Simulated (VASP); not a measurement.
Computed with r2SCAN+rVV10, VASP's PBE PAW potentials (set 64) (plane waves; VASP).

VASP ran on this input.

**POSCAR**
```
HgS
1
    0.0000000000     2.9542243154     2.9542243154
    2.9542243154     0.0000000000     2.9542243154
    2.9542243154     2.9542243154     0.0000000000
Hg S
1 1
Direct
  0.0000000000   0.0000000000   0.0000000000
  0.2500000000   0.2500000000   0.2500000000
```

File KPOINTS:
```
Automatic mesh
0
Gamma
12 12 12
0 0 0
```

### INCAR
```
ALGO = Normal
BPARAM = 11.95
CPARAM = 0.0093
EDIFF = 1E-7
ENCUT = 400
ISIF = 2
ISMEAR = -5
LASPH = T
LCHARG = F
LMAXMIX = 6
LMIXTAU = T
LORBIT = 11
LREAL = F
LUSE_VDW = T
LWAVE = F
METAGGA = R2SCAN
NEDOS = 601
NELM = 100
PREC = Accurate
SYSTEM = HgS
```

**KPOINTS_OPT**
```
k-points along high-symmetry lines
10
Line-mode
Reciprocal
  0.000000   0.000000   0.000000 ! GAMMA
 -0.500000  -0.500000   0.000000 ! X

 -0.500000  -0.500000   0.000000 ! X
 -0.375000  -0.375000   0.250000 ! U

 -0.375000   0.000000   0.375000 ! K
  0.000000   0.000000   0.000000 ! GAMMA

  0.000000   0.000000   0.000000 ! GAMMA
  0.000000   0.000000   0.500000 ! L

  0.000000   0.000000   0.500000 ! L
 -0.500000  -0.250000   0.250000 ! W

 -0.500000  -0.250000   0.250000 ! W
 -0.500000  -0.500000   0.000000 ! X
```

POTCAR, in this order: Hg S (PBE.64 set). Program: vasp_std.

What VASP printed:

OUTCAR:
```
 ion  position               nearest neighbor table
   1  0.000  0.000  0.000-   2 2.56   2 2.56   2 2.56   2 2.56
   2  0.250  0.250  0.250-   1 2.56   1 2.56   1 2.56   1 2.56
  LATTYP: Found a face centered cubic cell.
 ALAT       =     5.9084486308
 Subroutine PRICEL returns:
 Original cell was already a primitive cell.
 Subroutine GETGRP returns: Found 24 space group operations
The static configuration has the point symmetry T_d .
The dynamic configuration has the point symmetry T_d .
 Subroutine INISYM returns: Found 24 space group operations
 Subroutine IBZKPT returns following result:
 Found     72 irreducible k-points:

 Following reciprocal coordinates:
            Coordinates               Weight
  0.000000  0.000000  0.000000      1.000000
  0.083333  0.000000  0.000000      8.000000
  0.166667  0.000000  0.000000      8.000000
  0.250000  0.000000  0.000000      8.000000
  0.333333  0.000000  0.000000      8.000000
  0.416667  0.000000  0.000000      8.000000
  0.500000  0.000000  0.000000      4.000000
  0.083333  0.083333  0.000000      6.000000
  0.166667  0.083333  0.000000     24.000000
...
```

### OSZICAR
```
       N       E                     dE             d eps       ncg     rms          rms(c)
DAV:   1     0.408374949771E+02    0.40837E+02   -0.78276E+03  1920   0.103E+03
DAV:   2    -0.589066923133E+02   -0.99744E+02   -0.95171E+02  2132   0.262E+02
DAV:   3    -0.630033825136E+02   -0.40967E+01   -0.40804E+01  2267   0.557E+01
DAV:   4    -0.630326801976E+02   -0.29298E-01   -0.29293E-01  2082   0.486E+00
DAV:   5    -0.630330693889E+02   -0.38919E-03   -0.38919E-03  2242   0.550E-01    0.101E+01
DAV:   6    -0.571752692314E+02    0.58578E+01   -0.38968E+00  1902   0.317E+01    0.115E+01
DAV:   7    -0.572049810106E+02   -0.29712E-01   -0.34214E-01  1882   0.721E+00    0.687E+00
DAV:   8    -0.571507616375E+02    0.54219E-01   -0.24231E-01  1882   0.467E+00    0.149E+00
DAV:   9    -0.572714255132E+02   -0.12066E+00   -0.12187E-01  1882   0.339E+00    0.425E-01
DAV:  10    -0.572778450731E+02   -0.64196E-02   -0.11678E-02  1907   0.110E+00    0.225E-01
DAV:  11    -0.572755456095E+02    0.22995E-02   -0.35461E-03  1977   0.654E-01    0.208E-01
DAV:  12    -0.572801758676E+02   -0.46303E-02   -0.34778E-03  1882   0.549E-01    0.684E-02
DAV:  13    -0.572748527248E+02    0.53231E-02   -0.20745E-03  1872   0.482E-01    0.861E-02
DAV:  14    -0.572792571706E+02   -0.44044E-02   -0.50767E-04  1882   0.230E-01    0.481E-02
DAV:  15    -0.572799097433E+02   -0.65257E-03   -0.92021E-05  1987   0.929E-02    0.434E-02
DAV:  16    -0.572804207169E+02   -0.51097E-03   -0.28513E-04  1872   0.154E-01    0.758E-03
DAV:  17    -0.572804205866E+02    0.13028E-06   -0.10139E-05  2037   0.280E-02    0.116E-02
DAV:  18    -0.572804228944E+02   -0.23078E-05   -0.91520E-07  1907   0.106E-02    0.760E-03
DAV:  19    -0.572804223890E+02    0.50538E-06   -0.25372E-07  1967   0.401E-03    0.104E-03
DAV:  20    -0.572804234112E+02   -0.10221E-05   -0.15364E-07  1324   0.503E-03    0.191E-03
DAV:  21    -0.572804225564E+02    0.85475E-06   -0.16175E-07  1514   0.485E-03    0.509E-04
DAV:  22    -0.572804230350E+02   -0.47857E-06   -0.13633E-08   946   0.127E-03    0.642E-04
DAV:  23    -0.572804228910E+02    0.14403E-06   -0.22054E-09   951   0.502E-04    0.148E-04
DAV:  24    -0.572804229531E+02   -0.62151E-07   -0.32023E-09   946   0.364E-04
   1 F= -.57280423E+02 E0= -.57280423E+02  d E =0.000000E+00
       N       E                     dE             ncg
```

OUTCAR:
```
------------------------ aborting loop because EDIFF is reached ----------------------------------------
  FORCE on cell =-STRESS in cart. coord.  units (eV):
  Direction    XX          YY          ZZ          XY          YZ          ZX
  --------------------------------------------------------------------------------------
  Total        0.0038288      0.0038288      0.0038288      0.0000000      0.0000000      0.0000000
  in kB        0.1189644      0.1189644      0.1189644      0.0000000      0.0000000      0.0000000
  external PRESSURE =       0.1189644 kB  Pullay stress =       0.0000000 kB
  volume of cell :       51.57
      direct lattice vectors                 reciprocal lattice vectors
     0.000000000  2.954224315  2.954224315    -0.169249165  0.169249165  0.169249165
     2.954224315  0.000000000  2.954224315     0.169249165 -0.169249165  0.169249165
     2.954224315  2.954224315  0.000000000     0.169249165  0.169249165 -0.169249165
 POSITION                                       TOTAL-FORCE (eV/Angst)
 -----------------------------------------------------------------------------------
      0.00000      0.00000      0.00000        -0.000000     -0.000000     -0.000000
      1.47711      1.47711      1.47711         0.000000      0.000000      0.000000
 -----------------------------------------------------------------------------------
    total drift:                               -0.000001     -0.000001     -0.000001
  FREE ENERGIE OF THE ION-ELECTRON SYSTEM (eV)
  ---------------------------------------------------
  free  energy   TOTEN  =       -57.2804229531 eV

  energy  without entropy=      -57.2804229531  energy(sigma->0) =      -57.28042295

 total charge

# of ion       s       p       d       tot
------------------------------------------
    1        0.655   0.403   9.401  10.459
    2        1.330   2.330   0.000   3.660
--------------------------------------------------
tot          1.985   2.734   9.401  14.120
```
(Selected blocks of OUTCAR.)

For a metal the tetrahedron method with Blöchl corrections gives inexact stress and forces.

The structure comes from a measured HgS entry (F-43m) of the Crystallography Open Database, whose conditions weren't checked. It was relaxed first.
